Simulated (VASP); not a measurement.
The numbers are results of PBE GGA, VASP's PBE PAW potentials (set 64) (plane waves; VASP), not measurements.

A VASP calculation is set up with these files.

File KPOINTS:
```
k-points along high-symmetry lines
15
Line-mode
Reciprocal
  0.000000   0.000000   0.000000 ! GAMMA
  0.500000   0.000000   0.500000 ! X

  0.500000   0.000000   0.500000 ! X
  0.625000   0.250000   0.625000 ! U

  0.375000   0.375000   0.750000 ! K
  0.000000   0.000000   0.000000 ! GAMMA

  0.000000   0.000000   0.000000 ! GAMMA
  0.500000   0.500000   0.500000 ! L

  0.500000   0.500000   0.500000 ! L
  0.500000   0.250000   0.750000 ! W

  0.500000   0.250000   0.750000 ! W
  0.500000   0.000000   0.500000 ! X
```

### INCAR
```
! general
SYSTEM  = Li2Se
PREC    = Accurate
ENCUT   = 520
LREAL   = .FALSE.
LASPH   = .TRUE.
ICHARG  = 11

! electronic loop
EDIFF   = 1E-7
NELM    = 100
ALGO    = Normal
LMAXMIX = 4

! smearing
ISMEAR  = 0
SIGMA   = 0.05

! functional
GGA     = PE

! output
LWAVE   = .FALSE.
LCHARG  = .FALSE.
LORBIT  = 11
```

**POSCAR**
```
Li2Se
1
    0.0000000000     3.0000000000     3.0000000000
    3.0000000000     0.0000000000     3.0000000000
    3.0000000000     3.0000000000     0.0000000000
Li Se
2 1
Direct
  0.2500000000   0.2500000000   0.2500000000
  0.7500000000   0.7500000000   0.7500000000
  0.0000000000   0.0000000000   0.0000000000
```

POTCAR, in this order: Li_sv Se (PBE.64 set). Program: vasp_std. Read from the step before: CHGCAR.

Output of the run:

**OSZICAR**
```
       N       E                     dE             d eps       ncg     rms          rms(c)
DAV:   1     0.363442776755E+02    0.36344E+02   -0.58455E+03  1800   0.117E+03
DAV:   2    -0.469709521691E+01   -0.41041E+02   -0.39079E+02  2230   0.184E+02
DAV:   3    -0.102416674464E+02   -0.55446E+01   -0.55293E+01  3222   0.528E+01
DAV:   4    -0.105015154560E+02   -0.25985E+00   -0.25973E+00  2532   0.118E+01
DAV:   5    -0.105062334179E+02   -0.47180E-02   -0.47174E-02  2660   0.153E+00
DAV:   6    -0.105063080802E+02   -0.74662E-04   -0.74662E-04  2620   0.170E-01
DAV:   7    -0.105063099132E+02   -0.18330E-05   -0.18330E-05  2808   0.200E-02
DAV:   8    -0.105063099640E+02   -0.50788E-07   -0.50773E-07  2568   0.245E-03
   1 F= -.10506310E+02 E0= -.10506310E+02  d E =-.237168E-17
```

### OUTCAR
```
 val. band max:        1.0112734095   @ k =   0.0000   0.0000   0.0000

 cond. band min:       3.9827253486   @ k =   0.5000   0.0000   0.5000



 k-point     1 :       0.0000    0.0000    0.0000
  band No.  band energies     occupation
      1     -43.7059      2.00000
      2     -43.6817      2.00000
      3     -10.3826      2.00000
      4       1.0113      2.00000
      5       1.0113      2.00000
      6       1.0113      2.00000
      7       4.4110      0.00000
      8       6.6310      0.00000
      9       6.6311      0.00000
     10       6.6311      0.00000

 k-point     2 :       0.0357    0.0000    0.0357
  band No.  band energies     occupation
      1     -43.7058      2.00000
      2     -43.6818      2.00000
      3     -10.3771      2.00000
      4       0.9540      2.00000
      5       0.9856      2.00000
      6       0.9856      2.00000
      7       4.4814      0.00000
      8       6.6380      0.00000
      9       6.6757      0.00000
     10       6.6757      0.00000

 k-point     3 :       0.0714    0.0000    0.0714
  band No.  band energies     occupation
      1     -43.7055      2.00000
      2     -43.6821      2.00000
      3     -10.3609      2.00000
      4       0.7979      2.00000
      5       0.9117      2.00000
      6       0.9118      2.00000
      7       4.6716      0.00000
      8       6.6586      0.00000
      9       6.8062      0.00000
     10       6.8062      0.00000

 k-point     4 :       0.1071    0.0000    0.1071
  band No.  band energies     occupation
      1     -43.7050      2.00000
      2     -43.6825      2.00000
      3     -10.3345      2.00000
      4       0.5770      2.00000
      5       0.7985      2.00000
      6       0.7985      2.00000
      7       4.9295      0.00000
      8       6.6918      0.00000
      9       7.0135      0.00000
     10       7.0135      0.00000

 k-point     5 :       0.1429    0.0000    0.1429
  band No.  band energies     occupation
...
```

The density is held fixed in this step, so its total energy and stress have no physical meaning.

The compound is Li2Se in the antifluorite structure. The cell was not relaxed at this level.
